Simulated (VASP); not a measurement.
These are PBE GGA, VASP's PBE PAW potentials (set 64) (plane waves; VASP 6.6.1) values and carry that method's errors.

A VASP calculation is set up with these files.

### KPOINTS
```
Automatic
0
gamma
 6 6 4
```

POSCAR:
```
PbI2
1
    2.2800000000    -3.9490760000     0.0000000000
    2.2800000000     3.9490760000     0.0000000000
    0.0000000000     0.0000000000     6.9800000000
Pb I
1 2
Direct
  0.0000000000   0.0000000000   0.0000000000
  0.3333330000   0.6666670000   0.2680000000
  0.6666670000   0.3333330000   0.7320000000
```

**INCAR**
```
ALGO  =  All
EDIFF  =  1E-6
ENCUT  =  400
GGA  =  PE
ISIF  =  2
ISMEAR  =  0
LASPH  =  .TRUE.
LCHARG  =  .FALSE.
LMAXMIX  =  4
LREAL  =  .FALSE.
LWAVE  =  .FALSE.
NELM  =  100
PREC  =  Accurate
SIGMA  =  0.05
SYSTEM  =  PbI2
```

POTCAR, in this order: Pb_d I (PBE.64 set). Program: vasp_std.

The run wrote:

File OSZICAR:
```
       N       E                     dE             d eps       ncg     rms           ort
DAV:   1     0.210053376215E+03    0.21005E+03   -0.10675E+04   432   0.118E+03
DAV:   2     0.949143025120E+01   -0.20056E+03   -0.19580E+03   432   0.299E+02
DAV:   3    -0.812868038294E+01   -0.17620E+02   -0.17244E+02   432   0.966E+01
DAV:   4    -0.872938404435E+01   -0.60070E+00   -0.59941E+00   432   0.228E+01
DAV:   5    -0.873967588512E+01   -0.10292E-01   -0.10291E-01   432   0.225E+00
SDA:   6    -0.820175947476E+01    0.53792E+00   -0.10291E-01   432   0.173E+01   0.000E+00
CGA:   7    -0.848243307679E+01   -0.28067E+00   -0.27950E+00   432   0.372E+00  -0.916E-02
CGA:   8    -0.853734431743E+01   -0.54911E-01   -0.54828E-01   432   0.610E-01   0.131E-03
CGA:   9    -0.855448285207E+01   -0.17139E-01   -0.17162E-01   432   0.125E-01  -0.204E-03
CGA:  10    -0.855793919719E+01   -0.34563E-02   -0.34655E-02   432   0.555E-02  -0.111E-03
CGA:  11    -0.855887544375E+01   -0.93625E-03   -0.93775E-03   432   0.829E-03   0.412E-04
CGA:  12    -0.855913526206E+01   -0.25982E-03   -0.25959E-03   432   0.193E-03   0.217E-05
CGA:  13    -0.855917852293E+01   -0.43261E-04   -0.43337E-04   432   0.672E-04  -0.797E-05
CGA:  14    -0.855919329423E+01   -0.14771E-04   -0.14699E-04   432   0.134E-04   0.595E-05
CGA:  15    -0.855919740616E+01   -0.41119E-05   -0.39631E-05   432   0.671E-05   0.278E-05
CGA:  16    -0.855919985564E+01   -0.24495E-05   -0.25110E-05   432   0.302E-05  -0.701E-06
SDA:  17    -0.855920057936E+01   -0.72372E-06   -0.69935E-06   432   0.109E-05   0.893E-06
   1 F= -.85592006E+01 E0= -.85592006E+01  d E =-.535687E-17
```

**OUTCAR**
```
------------------------ aborting loop because EDIFF is reached ----------------------------------------
  FORCE on cell =-STRESS in cart. coord.  units (eV):
  Direction    XX          YY          ZZ          XY          YZ          ZX
  --------------------------------------------------------------------------------------
  Total        1.1389064      1.1389064      1.1562965     -0.0000000      0.0000000     -0.0000000
  in kB       14.5171994     14.5172006     14.7388652     -0.0000000      0.0000000     -0.0000000
  external PRESSURE =      14.5910884 kB  Pullay stress =       0.0000000 kB
  volume of cell :      125.69
      direct lattice vectors                 reciprocal lattice vectors
     2.280000000 -3.949076000  0.000000000     0.219298246 -0.126611896  0.000000000
     2.280000000  3.949076000  0.000000000     0.219298246  0.126611896  0.000000000
     0.000000000  0.000000000  6.980000000     0.000000000  0.000000000  0.143266476
  FREE ENERGIE OF THE ION-ELECTRON SYSTEM (eV)
  ---------------------------------------------------
  free  energy   TOTEN  =        -8.5592005794 eV

  energy  without entropy=       -8.5592005794  energy(sigma->0) =       -8.55920058
```
(Selected blocks of OUTCAR.)

File OUTCAR:
```
 val. band max:        2.6824140859   @ k =   0.0000   0.0000   0.5000

 cond. band min:       4.8832882990   @ k =   0.0000   0.0000   0.5000


 Fermi energy:         2.9620292803

 k-point     1 :       0.0000    0.0000    0.0000
  band No.  band energies     occupation
      1     -13.4760      2.00000
      2     -13.4760      2.00000
      3     -13.4624      2.00000
      4     -13.4551      2.00000
      5     -13.4551      2.00000
      6      -9.5284      2.00000
      7      -8.7906      2.00000
      8      -4.2680      2.00000
      9       1.4880      2.00000
     10       1.6688      2.00000
     11       1.6688      2.00000
     12       1.7395      2.00000
     13       1.7395      2.00000
     14       1.9491      2.00000
     15       5.1474      0.00000
     16       6.0102      0.00000
     17       6.0102      0.00000
     18       9.0830      0.00000

 k-point     2 :       0.1667    0.0000    0.0000
  band No.  band energies     occupation
      1     -13.4852      2.00000
      2     -13.4728      2.00000
      3     -13.4600      2.00000
      4     -13.4566      2.00000
      5     -13.4538      2.00000
      6      -9.4061      2.00000
      7      -8.7375      2.00000
      8      -4.3387      2.00000
      9       0.4581      2.00000
     10       1.0724      2.00000
     11       1.2227      2.00000
     12       1.9379      2.00000
     13       2.0403      2.00000
     14       2.4237      2.00000
     15       5.4830      0.00000
     16       5.8934      0.00000
     17       6.1590      0.00000
     18       9.0247      0.00000

 k-point     3 :       0.3333    0.0000    0.0000
  band No.  band energies     occupation
      1     -13.5052      2.00000
      2     -13.4695      2.00000
      3     -13.4623      2.00000
      4     -13.4508      2.00000
      5     -13.4479      2.00000
      6      -9.1063      2.00000
      7      -8.6574      2.00000
      8      -4.5682      2.00000
      9      -0.1303      2.00000
...
```

The all-band solver leaves the empty bands unoptimised. Unless said otherwise, spin-orbit coupling is left out, though it shifts the bands of the heavy elements here.

The compound is PbI2 in the 1T layered structure. The cell was not relaxed at this level. The run is one of a series of settings (ALGO = All against the base run), some of them coarse on purpose.
